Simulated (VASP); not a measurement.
# NiAg2C2 in VASP: further runs, part 2 of 2

VASP 6.6.1. Earlier steps stand in the parts before.

## (3) Single point, PBE+D4, collinear spin, zero start

File INCAR:

```
SYSTEM = NiAg2C2
  PREC = Accurate
  ENCUT = 520
  EDIFF = 1E-6
  ISMEAR = 0
  SIGMA = 0.2201
  LREAL = .FALSE.
  LASPH = .TRUE.
  NELM = 150
  ALGO = Normal
  ISIF = 2
  LWAVE = .FALSE.
  LCHARG = .TRUE.
  ISPIN = 2
  MAGMOM = 0 0 0 0 0
  LORBIT = 11
  LMAXMIX = 4
  LDIPOL = .TRUE.
  IDIPOL = 3
  DIPOL = 0.5 0.5 0.499
  GGA = PE
  IVDW = 13
  LELF = .TRUE.
  LVHAR = .TRUE.
  LVACPOTAV = .TRUE.
  NBANDS = 32
```

File KPOINTS:

```
Automatic mesh
0
Gamma
  3 6 1
  0.5 0 0
```

File POSCAR:

```
NiAg2C2
1.0
   -8.2583060000      0.0000000000      0.0000000000
   -0.3029960000      2.8769780000      0.0000000000
    0.0000000000      0.0000000000    -18.9506065600
Ni C Ag
1 2 2
Direct
    0.0507300000      0.4234540000      0.4485344500
    0.1376000000      0.9223800000      0.4826881500
    0.8914940000      0.5074970000      0.5345194900
    0.3668510000      0.2761860000      0.5514655400
    0.6725040000      0.0882500000      0.4778761900
```

Potentials or basis: VASP PAW PBE potentials, release 64 (Ni, C, Ag).

The run is started by

```console
> cat potpaw_PBE.64/Ni/POTCAR potpaw_PBE.64/C/POTCAR potpaw_PBE.64/Ag/POTCAR > POTCAR
> mpirun -np 1 vasp_std > vasp.out
```

OUTCAR:

```text
SYSTEM = NiAg2C2
   PREC = Accurate
   ENCUT = 520
   EDIFF = 1E-6
   ISMEAR = 0
   LREAL = .FALSE.
   LASPH = .TRUE.
   NELM = 150
   ISIF = 2
   ISPIN = 2
   LORBIT = 11
   GGA = PE
   IVDW = 13

 ion  position               nearest neighbor table
   1  0.051  0.423  0.449-   2 1.68   2 1.80   3 2.09   4 3.25
   2  0.138  0.922  0.483-   1 1.68   1 1.80   4 2.60   4 2.83
   3  0.891  0.507  0.535-   1 2.09   5 2.52   5 2.57
   4  0.367  0.276  0.551-   2 2.60   2 2.83   5 2.89   1 3.25
   5  0.673  0.088  0.478-   3 2.52   3 2.57   4 2.89

  LATTYP: Found a simple monoclinic cell.
 ALAT       =     2.8928893841
 B/A-ratio  =     6.5507539501
 C/A-ratio  =     2.8546912459
 COS(beta)  =    -0.1047381907

  Lattice vectors:

 A1 = (  -0.3029960000,   2.8769780000,   0.0000000000)
 A2 = (   0.0000000000,   0.0000000000,  18.9506065600)
 A3 = (   8.2583060000,   0.0000000000,   0.0000000000)

Analysis of symmetry for initial positions (statically):
=====================================================================
 Subroutine PRICEL returns:
 Original cell was already a primitive cell.

 Routine SETGRP: Setting up the symmetry group for a
 simple monoclinic supercell.

 Subroutine GETGRP returns: Found  1 space group operations
 (whereof  1 operations were pure point group operations)
 out of a pool of  4 trial point group operations.

The static configuration has the point symmetry C_1 .

Analysis of symmetry for dynamics (positions and initial velocities):
=====================================================================
 Subroutine PRICEL returns:
 Original cell was already a primitive cell.

 Routine SETGRP: Setting up the symmetry group for a
 simple monoclinic supercell.

 Subroutine GETGRP returns: Found  1 space group operations
 (whereof  1 operations were pure point group operations)
 out of a pool of  4 trial point group operations.

The dynamic configuration has the point symmetry C_1 .

[... 164 lines left out ...]
 Fermi energy:        -3.1038495162

 spin component 1

 k-point     1 :       0.1667   -0.0000    0.0000
  band No.  band energies     occupation
      1     -14.5368      1.00000
      2     -12.5023      1.00000
      3      -8.2333      1.00000
      4      -7.9720      1.00000
      5      -7.6142      1.00000
      6      -7.4257      1.00000
[... 339 lines left out ...]
     31       5.1912      0.00000
     32       5.6618      0.00000
 Fermi energy:        -3.1038495162

 spin component 2

 k-point     1 :       0.1667   -0.0000    0.0000
  band No.  band energies     occupation
      1     -14.5368      1.00000
      2     -12.5023      1.00000
      3      -8.2333      1.00000
      4      -7.9720      1.00000
      5      -7.6142      1.00000
      6      -7.4257      1.00000
[... 339 lines left out ...]
     31       5.1912      0.00000
     32       5.6618      0.00000

------------------------ aborting loop because EDIFF is reached ----------------------------------------

  DFT-D4 for vdW energy calculation

  Edisp (eV):   -0.83702

  FORCE on cell =-STRESS in cart. coord.  units (eV):
  Direction    XX          YY          ZZ          XY          YZ          ZX
  --------------------------------------------------------------------------------------
  -------------------------------------------------------------------------------------
  Total      -6.66575    -4.67119    -4.44124     1.26606     1.29557     0.66170
  in kB     -23.71970   -16.62216   -15.80390     4.50520     4.61020     2.35464
  external pressure =      -18.72 kB  Pullay stress =        0.00 kB

 VOLUME and BASIS-vectors are now :
 -----------------------------------------------------------------------------
  energy-cutoff  :      520.00
  volume of cell :      450.25
      direct lattice vectors                 reciprocal lattice vectors
    -8.258306000  0.000000000  0.000000000    -0.121090209 -0.012752913  0.000000000
    -0.302996000  2.876978000  0.000000000     0.000000000  0.347586947  0.000000000
     0.000000000  0.000000000-18.950606560     0.000000000  0.000000000 -0.052768760

 POSITION                                       TOTAL-FORCE (eV/Angst)
 -----------------------------------------------------------------------------------
     -0.54725      1.21827     -8.50000         1.792902      1.850847     -1.655806
     -1.41582      2.65367     -9.14723        -1.312312     -1.650014     -0.483286
     -7.51600      1.46006    -10.12947        -0.186323     -0.076646      2.140545
     -3.11325      0.79458    -10.45061         0.470633     -0.023427      0.893229
     -5.58048      0.25389     -9.05604        -0.764900     -0.100759     -0.894682
 -----------------------------------------------------------------------------------
    total drift:                               -0.000020     -0.000299     -0.002098

  FREE ENERGIE OF THE ION-ELECTRON SYSTEM (eV)
  ---------------------------------------------------
  free  energy   TOTEN  =       -19.8195832067 eV

  energy  without entropy=      -19.7476711690  energy(sigma->0) =      -19.78362719

 vacuum level on the upper side and lower side of the slab         1.954         1.443

 total charge

# of ion       s       p       d       tot
------------------------------------------
    1        0.591   0.576   8.417   9.584
    2        0.951   1.299   0.000   2.250
    3        1.020   0.993   0.000   2.013
    4        0.348   0.123   9.227   9.699
    5        0.387   0.146   9.178   9.711
--------------------------------------------------
tot          3.297   3.137  26.822  33.257

 magnetization (x)

# of ion       s       p       d       tot
------------------------------------------
    1       -0.000   0.000   0.000   0.000
    2        0.000  -0.000   0.000  -0.000
    3       -0.000   0.000   0.000   0.000
    4        0.000  -0.000   0.000   0.000
    5       -0.000   0.000   0.000   0.000
--------------------------------------------------
tot         -0.000   0.000   0.000   0.000
```

Run time: 7.4 min. Hardware: 1 thread of Intel Xeon 6975P-C (Granite Rapids), shared host; peak memory 0.79 GiB.

Results:

| Item | Value |
| --- | --- |
| Free energy | -19.8196 eV |
| Largest force | 3.063 eV/Å |
| Band gap on the k mesh | none (metal or under the smearing width) |
| Net moment | 0.00 μB per cell |
| Valence electrons inside the program's atomic spheres | Ni 9.58; C 2.25, 2.01; Ag 9.70, 9.71 |
| Dispersion energy per atom | -0.167 eV |
| Work function of the upper face | 5.06 eV |
| Work function of the lower face | 4.55 eV |

Forces on the atoms (eV/Å):
```
Ni   1.793  1.851 -1.656
C   -1.312 -1.650 -0.483
C   -0.186 -0.077  2.141
Ag   0.471 -0.023  0.893
Ag  -0.765 -0.101 -0.895
```

Levels at points of the mesh, in eV from the Fermi level:
Spin up:
| k point | band 17 | band 18 | band 19 | band 20 | band 21 | band 22 | band 23 | band 24 |
| --- | --- | --- | --- | --- | --- | --- | --- | --- |
| (0.50, 0.00, 0.00) | -2.30 | -1.94 | -0.96 | -0.61 | -0.46 | 1.02 | 2.25 | 2.58 |
| (0.50, 0.50, 0.00) | -2.02 | -1.79 | -0.91 | -0.31 | 0.34 | 1.40 | 1.91 | 3.36 |
Spin down:
| k point | band 16 | band 17 | band 18 | band 19 | band 20 | band 21 | band 22 | band 23 | band 24 | band 25 |
| --- | --- | --- | --- | --- | --- | --- | --- | --- | --- | --- |
| (0.50, 0.00, 0.00) | -2.60 | -2.30 | -1.94 | -0.96 | -0.61 | -0.46 | 1.02 | 2.25 | 2.58 | 3.18 |
| (0.50, 0.50, 0.00) | -2.21 | -2.02 | -1.79 | -0.91 | -0.31 | 0.34 | 1.40 | 1.91 | 3.36 | 3.81 |

Caveat: the k mesh is coarse (spacing up to 0.36 Å⁻¹), so the values aren't converged.

## (4) Single point, PBE, collinear spin, zero start

File INCAR:

```
SYSTEM = NiAg2C2
PREC = Accurate
ENCUT = 520
EDIFF = 1E-6
ISMEAR = 0
SIGMA = 0.2201
LREAL = .FALSE.
LASPH = .TRUE.
NELM = 150
ALGO = Normal
ISIF = 2
LWAVE = .FALSE.
LCHARG = .FALSE.
ISPIN = 2
MAGMOM = 0 0 0 0 0
LORBIT = 11
LMAXMIX = 4
LDIPOL = .TRUE.
IDIPOL = 3
DIPOL = 0.5 0.5 0.499
GGA = PE
NBANDS = 32
```

File KPOINTS:

```
Automatic mesh
0
Gamma
  4 8 1
  0.5 0 0
```

POSCAR is that of step 3.

The run is started by

```console
> cat potpaw_PBE.64/Ni/POTCAR potpaw_PBE.64/C/POTCAR potpaw_PBE.64/Ag/POTCAR > POTCAR
> mpirun -np 1 vasp_std > vasp.out
```

Run time: 9.2 min. Hardware: 1 thread of Intel Xeon 6975P-C (Granite Rapids), shared host; peak memory 0.89 GiB.

Results (log left out):

```
Free energy                                           : -18.9213 eV
Largest force                                         : 2.900 eV/Å
Band gap on the k mesh                                : none (metal or under the smearing width)
Net moment                                            : 0.00 μB per cell
Valence electrons inside the program's atomic spheres : Ni 9.59; C 2.25, 2.02; Ag 9.70, 9.71
```

Forces in eV/Å, atoms in the order of the input:
```
Ni   1.686  1.840 -1.477
C   -1.329 -1.645 -0.554
C    0.005 -0.065  2.099
Ag   0.504 -0.013  0.875
Ag  -0.866 -0.117 -0.944
```

Levels at points of the mesh, in eV from the Fermi level:
Spin up:
```csv
k point,band 16,band 17,band 18,band 19,band 20,band 21,band 22,band 23,band 24,band 25
"(0.12, 0.00, 0.00)",-2.60,-2.35,-1.91,-1.58,-0.68,0.41,1.17,2.14,2.27,2.56
```
Spin down:
| k point | band 18 | band 19 | band 20 | band 21 | band 22 | band 23 |
| --- | --- | --- | --- | --- | --- | --- |
| (0.12, 0.00, 0.00) | -1.91 | -1.58 | -0.68 | 0.41 | 1.17 | 2.14 |

## (5) Overview

```tsv
level	k mesh	mesh quality	gap on the mesh (eV)	moment (μB)	largest force (eV/Å)	work function (eV)
PBE	3 × 6 × 1, shifted	coarse	none	0.00	3.07	5.06
PBE+D4	3 × 6 × 1, shifted	coarse	none	0.00	3.06	5.06
PBE	4 × 8 × 1, shifted	not flagged	none	0.00	2.90	-
```

Alike in all rows: task single point; potentials or basis VASP PAW PBE potentials, release 64 (Ni, C, Ag); spin collinear, zero start; cell as given; cutoff (eV) 520; smearing gaussian 0.2201 eV.

Caveats: some runs use coarse meshes.

Total energies depend on the potentials used, so only differences within one code and one set of settings carry meaning.
